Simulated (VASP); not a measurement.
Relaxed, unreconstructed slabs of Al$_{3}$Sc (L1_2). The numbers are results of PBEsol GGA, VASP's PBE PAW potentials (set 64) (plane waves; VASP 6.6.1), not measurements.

Slab and bulk use different k-meshes, so the surface energy is good to a few per cent at best. The (100) slab ends in a pure Al layer on one side and a mixed Al–Sc layer on the other, so its surface energy is the mean of the two terminations.

Task: Order the faces (111) [16 atoms], (100) [12 atoms] by surface energy, lowest first.

Result: (111) [16 atoms] (1.41 J/m²), (100) [12 atoms] (1.52 J/m²)

Task: And what are their work functions, for each termination?

Result: (111) [16 atoms] 4.36 eV, (100) [12 atoms] 4.36 eV on the Al side and 3.80 eV on the Al–Sc side.

Runs of the series that failed, ran out of time, didn't relax or are held back are left out, and each face is given by its thickest slab.

The cell is a thin slab with vacuum, built from Al3Sc (L1_2).
